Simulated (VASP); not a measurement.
# MgAu (P1) in VASP: notebook

One crystal, MgAu, is run at these levels: PBE; tasks: single point, molecular dynamics.

All numbers are computed with VASP 6.6.1; they aren't measurements. Logs are shortened: lines on timing, memory, paths and dates and some standing lists are left out, and cuts for length are marked.

## 1. The crystal as given

The typed cell holds 16 atoms: a = 6.559 Å, b = 6.544 Å, c = 6.588 Å, α = 90.75°, β = 89.05°, γ = 86.90°.

The cell was built by a generator and needn't be a form met in nature.

## 2. Single point, PBE

INCAR

```
SYSTEM = MgAu
ALGO     = Normal         ! electronic algorithm
EDIFF    = 1E-6           ! SCF threshold, eV
ENCUT    = 520            ! plane-wave cutoff, eV
GGA      = PE             ! functional
ISIF     = 2              ! what is computed and relaxed
ISMEAR   = 0              ! smearing method
LASPH    = .TRUE.         ! aspherical terms in the spheres
LCHARG   = .FALSE.        ! write CHGCAR
LREAL    = Auto         
LWAVE    = .FALSE.        ! write WAVECAR
NBANDS   = 66             ! bands
NELM     = 100            ! most SCF steps
PREC     = Accurate       ! precision mode
SIGMA    = 0.1            ! smearing width, eV
```

KPOINTS

```
k-points
0
G
  2 2 2
  0 0 0
```

POSCAR

```
MgAu
1.0
    6.5564520000      0.1775420000      0.0549330000
    0.1775420000      6.5419020000     -0.0438030000
    0.0549330000     -0.0438030000      6.5881190000
Au Mg
8 8
Direct
    0.0070411975      0.0266731971      0.0372474407
    0.9902670974      0.5119480363      0.9828523919
    0.5090194811      0.9641524070      0.0253155416
    0.4976958122      1.0025387465      0.5098313010
    0.4962975886      0.4820429791      0.9877998277
    0.5306743364      0.5131582606      0.4909260652
    0.9970868441      1.0005635689      0.5015548011
    0.0076779676      0.4679083126      0.4953196829
    0.2039540130      0.2448567970      0.2481011130
    0.2368718669      0.7645557619      0.2231484820
    0.7664591023      0.2552242556      0.2467125579
    0.7573793619      0.3131041960      0.7609892570
    0.8125573205      0.7483212278      0.2677713477
    0.6984900971      0.7341414685      0.7945544764
    0.2514354153      0.2514213477      0.7543356317
    0.2281134620      0.7738681277      0.7446332995
```

Potentials or basis: VASP PAW PBE potentials, release 64 (Au, Mg).

On the command line:

```sh
$ cat potpaw_PBE.64/Au/POTCAR potpaw_PBE.64/Mg/POTCAR > POTCAR
$ mpirun -np 1 vasp_std > vasp.out
```

OUTCAR:

```text
SYSTEM = MgAu
   EDIFF = 1E-6
   ENCUT = 520
   GGA = PE
   ISIF = 2
   ISMEAR = 0
   LASPH = .TRUE.
   LREAL = Auto
   NELM = 100
   PREC = Accurate

 ion  position               nearest neighbor table
   1  0.007  0.027  0.037-   9 2.42  11 2.50  10 2.56  13 2.74  16 2.85  15 2.90  12 3.06   7 3.07
                             2 3.20  14 3.28   3 3.30   3 3.32   2 3.39   7 3.53
   2  0.990  0.512  0.983-  12 2.53  13 2.63  14 2.67  15 2.76   9 2.82  16 2.85  10 2.86  11 2.87
                             1 3.20   8 3.22   5 3.26   5 3.31   1 3.39   8 3.40
   3  0.509  0.964  0.025-  14 2.41  10 2.61  13 2.89  16 2.94  11 2.99   9 2.99  15 3.07   5 3.17
                             4 3.20   1 3.30   1 3.32  12 3.36   5 3.40   4 3.41
   4  0.498  0.003  0.510-  15 2.72  16 2.83  14 2.87  13 3.00   9 3.01  11 3.02  10 3.04  12 3.19
                             3 3.20   6 3.20   7 3.27   7 3.29   6 3.36   3 3.41
   5  0.496  0.482  0.988-  12 2.46  14 2.52  15 2.74  11 2.85  10 2.87  16 3.02   9 3.05   3 3.17
                             2 3.26   6 3.29   2 3.31   6 3.33  13 3.34   3 3.40
   6  0.531  0.513  0.491-  12 2.65  11 2.72  14 2.73  13 2.87  16 3.02  10 3.06  15 3.10   8 3.13
                             4 3.20   9 3.27   5 3.29   5 3.33   4 3.36   8 3.46
   7  0.997  0.001  0.502-  13 2.60  16 2.64   9 2.72  11 2.79  10 2.79  15 2.93  12 3.01   8 3.06
                             1 3.07   4 3.27   4 3.29  14 3.31   8 3.48   1 3.53
   8  0.008  0.468  0.495-   9 2.47  12 2.63  13 2.67  15 2.72  11 2.72  16 3.02   7 3.06  10 3.09
                             6 3.13   2 3.22  14 3.23   2 3.40   6 3.46   7 3.48
   9  0.204  0.245  0.248-   1 2.42   8 2.47   7 2.72   2 2.82  11 2.87   3 2.99   4 3.01   5 3.05
                            10 3.14  15 3.26   6 3.27  15 3.35  10 3.43
  10  0.237  0.765  0.223-   1 2.56   3 2.61   7 2.79  13 2.80   2 2.86   5 2.87   4 3.04   6 3.06
                             8 3.09   9 3.14  16 3.16   9 3.43  16 3.44
  11  0.766  0.255  0.247-   1 2.50   8 2.72   6 2.72   7 2.79   5 2.85   9 2.87   2 2.87   3 2.99
                             4 3.02  12 3.23  13 3.26  13 3.32  12 3.40
  12  0.757  0.313  0.761-   5 2.46   2 2.53   8 2.63   6 2.65  14 2.77   7 3.01   1 3.06   4 3.19
                            11 3.23  15 3.24   3 3.36  15 3.37  11 3.40
  13  0.813  0.748  0.268-   7 2.60   2 2.63   8 2.67   1 2.74  10 2.80   6 2.87   3 2.89   4 3.00
                            14 3.22  11 3.26  11 3.32   5 3.34  14 3.54
  14  0.698  0.734  0.795-   3 2.41   5 2.52   2 2.67   6 2.73  12 2.77   4 2.87  16 3.11  13 3.22
                             8 3.23   1 3.28   7 3.31  16 3.51  13 3.54
  15  0.251  0.251  0.754-   8 2.72   4 2.72   5 2.74   2 2.76   1 2.90   7 2.93   3 3.07   6 3.10
                            16 3.14  12 3.24   9 3.26   9 3.35  12 3.37  16 3.42
  16  0.228  0.774  0.745-   7 2.64   4 2.83   2 2.85   1 2.85   3 2.94   6 3.02   8 3.02   5 3.02
                            14 3.11  15 3.14  10 3.16  15 3.42  10 3.44  14 3.51

  LATTYP: Found a triclinic cell.
 ALAT       =     9.2253675887
 B/A-ratio  =     0.7141713937
 C/A-ratio  =     1.0311816004
 COS(alpha) =     0.0023758885
 COS(beta)  =     0.5161955374
 COS(gamma) =     0.7048694930

  Lattice vectors:

 A1 = (   0.2324750000,   6.4980990000,   6.5443160000)
[... 159 lines left out ...]
     AMIX     =   0.40;   BMIX     =  1.00
     AMIX_MAG =   1.60;   BMIX_MAG =  1.00
  volume/ion in A,a.u.               =      17.65       119.08
  Fermi-wavevector in a.u.,A,eV,Ry     =   1.173540  2.217669 18.737894  1.377196
  Thomas-Fermi vector in A             =   2.309951
   LORBIT       =      0    0 simple, 1 ext, 2 COOP (PROOUT), +10 PAW based schemes
   GGA     = PE    functional components
   LHFCALC =     F    Hartree Fock is set to
   AEXX    =    0.0000 exact exchange contribution
   IVDW    =     0    specifies the selected vdW correction
   LEPSILON=     F    determine dielectric tensor
   LRPA    =     F    only Hartree local field effects (RPA)
 non-spin polarized calculation
 Gauss-broadening in eV      SIGMA  =   0.10
  energy-cutoff  :      520.00
  volume of cell :      282.33
 maximum number of plane-waves:      7612
 NGX is ok and might be reduce to    50
   NGX = 25   NGY = 25   NGZ = 25

 number of electron     104.0000003 magnetization

 Free energy of the ion-electron system (eV)
  ---------------------------------------------------
  ext. energy  EPLUGINS =         0.00000000
  ---------------------------------------------------
  free energy    TOTEN  =       -45.45507257 eV

  energy without entropy =      -45.42849149  energy(sigma->0) =      -45.44178203

 E-fermi :   6.5469     XC(G=0): -10.8591

 val. band max:        6.5279879219   @ k =   0.5000   0.0000   0.0000
 cond. band min:       6.5676684775   @ k =   0.5000   0.0000   0.0000
 fundamental gap:      0.0396805556
 Fermi energy:         6.5469106532

 k-point     1 :       0.0000    0.0000    0.0000
  band No.  band energies     occupation
      1      -2.4140      2.00000
      2      -0.3000      2.00000
      3      -0.1580      2.00000
      4      -0.1383      2.00000
      5       0.1564      2.00000
      6       0.3093      2.00000
[... 525 lines left out ...]
     63       9.9065      0.00000
     64       9.9952      0.00000
 [bands above 64 left out]

------------------------ aborting loop because EDIFF is reached ----------------------------------------

  FORCE on cell =-STRESS in cart. coord.  units (eV):
  Direction    XX          YY          ZZ          XY          YZ          ZX
  --------------------------------------------------------------------------------------
  -------------------------------------------------------------------------------------
  Total       14.5399307     14.8293709     12.7027953     -3.3676811      4.4735974     -2.7963797
  in kB       82.5104345     84.1529343     72.0851548    -19.1107397     25.3865351    -15.8687484
  external PRESSURE =      79.5828412 kB  Pullay stress =       0.0000000 kB

 VOLUME and BASIS-vectors are now :
 -----------------------------------------------------------------------------
  energy-cutoff  :      520.00
  volume of cell :      282.33
      direct lattice vectors                 reciprocal lattice vectors
     6.556452000  0.177542000  0.054933000     0.152644826 -0.004151366 -0.001300383
     0.177542000  6.541902000 -0.043803000    -0.004151366  0.152980450  0.001051749
     0.054933000 -0.043803000  6.588119000    -0.001300383  0.001051749  0.151806229

 POSITION                                       TOTAL-FORCE (eV/Angst)
 -----------------------------------------------------------------------------------
      0.05295      0.17411      0.24461        -0.750833     -0.957725     -2.414384
      6.63752      3.48188      6.50712         1.036518      0.233799      0.358747
      3.50993      6.39665      0.15251        -0.415284      1.622866      0.693548
      3.29158      0.08264      3.38606         0.261714      0.044921     -0.305016
      3.39380      3.19832      6.51389        -1.436755     -0.129443      1.544569
      3.59742      3.42974      3.24095        -0.844623      0.251195     -0.436074
[... 8 lines left out ...]
      1.73460      1.65637      4.97245         0.429983     -0.184185      0.022589
      1.67391      5.07045      4.88437         0.244965     -0.520345      0.005163
 -----------------------------------------------------------------------------------
    total drift:                                0.008968     -0.004984     -0.002194

  FREE ENERGIE OF THE ION-ELECTRON SYSTEM (eV)
  ---------------------------------------------------
  free  energy   TOTEN  =       -45.4550725721 eV

  energy  without entropy=      -45.4284914944  energy(sigma->0) =      -45.44178203
```

OSZICAR:

```text
N       E                     dE             d eps       ncg     rms          rms(c)
DAV:   1     0.553163029989E+03    0.55316E+03   -0.47327E+04  1056   0.141E+03
DAV:   2    -0.253109705238E+02   -0.57847E+03   -0.54574E+03  1160   0.275E+02
DAV:   3    -0.493371592616E+02   -0.24026E+02   -0.23538E+02  1190   0.493E+01
DAV:   4    -0.496426659741E+02   -0.30551E+00   -0.30459E+00  1200   0.583E+00
DAV:   5    -0.496462939993E+02   -0.36280E-02   -0.36269E-02  1176   0.690E-01    0.154E+01
DAV:   6    -0.457406361617E+02    0.39057E+01   -0.17705E+01  1140   0.184E+01    0.726E+00
DAV:   7    -0.455581025579E+02    0.18253E+00   -0.44081E-01  1168   0.285E+00    0.419E+00
DAV:   8    -0.454560611479E+02    0.10204E+00   -0.76090E-02  1148   0.132E+00    0.548E-01
DAV:   9    -0.454550656612E+02    0.99549E-03   -0.39809E-03  1200   0.395E-01    0.173E-01
DAV:  10    -0.454550877119E+02   -0.22051E-04   -0.82649E-04  1168   0.121E-01    0.734E-02
DAV:  11    -0.454550782413E+02    0.94707E-05   -0.15366E-04  1200   0.931E-02    0.242E-02
DAV:  12    -0.454550722316E+02    0.60097E-05   -0.18586E-05  1174   0.402E-02    0.413E-03
DAV:  13    -0.454550725721E+02   -0.34048E-06   -0.36516E-06  1016   0.897E-03
   1 F= -.45455073E+02 E0= -.45441782E+02  d E =-.265811E-01
```

Run time: 2 min. Hardware: 1 thread of AMD EPYC 9R45 (Zen 5), shared host; peak memory 0.36 GiB.

Results:

- Free energy: -45.4551 eV
- Pressure: 8.0 GPa
- Largest force: 2.811 eV/Å
- Band gap on the k mesh: none (metal or under the smearing width)

Forces in eV/Å, atoms in the order of the input:
```
Au  -0.751 -0.958 -2.414
Au   1.037  0.234  0.359
Au  -0.415  1.623  0.694
Au   0.262  0.045 -0.305
Au  -1.437 -0.129  1.545
Au  -0.845  0.251 -0.436
Au  -0.274  0.178  0.764
Au   0.081  1.308  0.734
Mg   2.628  0.521  0.180
Mg   1.010 -0.937  1.007
Mg  -1.625  0.232  0.324
Mg  -0.024 -2.687 -0.823
Mg  -1.781  0.098  0.091
Mg   1.458  0.926 -1.746
Mg   0.430 -0.184  0.023
Mg   0.245 -0.520  0.005
```

Stress tensor (GPa, compression positive):
```
 8.25 -1.91 -1.59
-1.91  8.42  2.54
-1.59  2.54  7.21
```

Caveat: the k mesh is coarse (spacing up to 0.48 Å⁻¹), so the values aren't converged; forces of over 1 eV/Å show positions far from the minimum, so gaps and moduli don't describe the material at rest.

## 3. Single point, PBE

INCAR

```
  PREC = Accurate
  ENCUT = 520
  EDIFF = 1E-6
  ISMEAR = 0
  SIGMA = 0.1
  LREAL = Auto
  LASPH = True
  NELM = 100
  ALGO = Normal
  ISIF = 2
  LWAVE = False
  LCHARG = True
  GGA = PE
  LELF = True
  LVHAR = True
  NBANDS = 66
```

KPOINTS

```
regular mesh
0
Gamma
  2 2 2
```

POSCAR

```
MgAu
1.0
    6.5564520000      0.1775420000      0.0549330000
    0.1775420000      6.5419020000     -0.0438030000
    0.0549330000     -0.0438030000      6.5881190000
Au Mg
8 8
Direct
    0.0012390407      0.0265714317      0.0258814153
    0.9863687665      0.5059963810      0.9938273677
    0.5016203203      0.9666844561      0.0378889893
    0.5086452464      1.0076079210      0.5058367708
    0.4948293750      0.4754920026      0.9835645826
    0.5240726182      0.5131394022      0.4854138433
    0.9962156412      1.0022241470      0.5007024479
    0.0083043433      0.4757852007      0.4962793836
    0.2223579079      0.2486539291      0.2421410422
    0.2560313428      0.7511458060      0.2323714660
    0.7444177767      0.2701810309      0.2359255560
    0.7588876873      0.3081688736      0.7622082637
    0.8471437545      0.7336353937      0.2774569317
    0.7179772149      0.7244834238      0.7951434856
    0.2798500093      0.2415661127      0.7713162619
    0.2458176966      0.7710652131      0.7354524814
```

Potentials or basis: VASP PAW PBE potentials, release 64 (Au, Mg).

On the command line:

```sh
$ cat potpaw_PBE.64/Au/POTCAR potpaw_PBE.64/Mg/POTCAR > POTCAR
$ mpirun -np 1 vasp_std > vasp.out
```

Run time: 2 min. Hardware: 1 thread of AMD EPYC 9R45 (Zen 5), shared host; peak memory 0.36 GiB.

The run converged. Its results:

- Free energy: -45.7220 eV
- Pressure: 7.3 GPa
- Largest force: 3.047 eV/Å
- Band gap on the k mesh: none (metal or under the smearing width)

Forces in eV/Å, atoms in the order of the input:
```
Au  -0.272 -0.729 -1.209
Au   1.554 -0.126 -0.216
Au   0.405  0.812 -0.107
Au   0.328 -0.098 -0.255
Au  -1.247  0.738  1.417
Au  -0.598  0.305 -0.020
Au   0.022  0.657  0.695
Au   0.718 -0.185  1.242
Mg   1.340  0.023  0.462
Mg   0.494 -0.327  0.646
Mg  -0.287 -0.630  0.478
Mg   0.274 -2.673 -1.175
Mg  -2.805  1.144 -0.326
Mg   0.650  1.729 -1.223
Mg  -0.515 -0.266 -0.630
Mg  -0.061 -0.375  0.221
```

Stress tensor (GPa, compression positive):
```
 7.33 -1.16 -1.18
-1.16  8.10  1.85
-1.18  1.85  6.44
```

Levels at points of the mesh, in eV from the Fermi level:
| k point | band 50 | band 51 | band 52 | band 53 | band 54 | band 55 |
| --- | --- | --- | --- | --- | --- | --- |
| (0.00, 0.00, 0.00) | -1.12 | -1.05 | -0.98 | -0.70 | -0.54 | -0.36 |
| (0.50, 0.00, 0.00) | -2.04 | -0.26 | -0.03 | 0.17 | 0.34 | 0.52 |
| (0.00, 0.50, 0.00) | -2.05 | -0.44 | -0.11 | 0.07 | 0.29 | 0.53 |
| (0.50, 0.50, 0.00) | -1.22 | -1.01 | -0.79 | 1.57 | 1.68 | 1.98 |
| (0.00, 0.00, 0.50) | -2.08 | -0.29 | -0.08 | 0.03 | 0.31 | 0.57 |
| (0.50, 0.00, 0.50) | -1.13 | -1.08 | -0.73 | 1.59 | 1.81 | 1.87 |
| (0.00, 0.50, 0.50) | -1.08 | -0.99 | -0.63 | 1.51 | 1.67 | 1.79 |
| (0.50, 0.50, 0.50) | 2.40 | 2.44 | 2.50 | 2.63 | 2.73 | 2.79 |

Caveat: the k mesh is coarse (spacing up to 0.48 Å⁻¹), so the values aren't converged; forces of over 1 eV/Å show positions far from the minimum, so gaps and moduli don't describe the material at rest. The run has no spin-orbit coupling, so splittings on Au are missing.

[end of part 1 of 2]
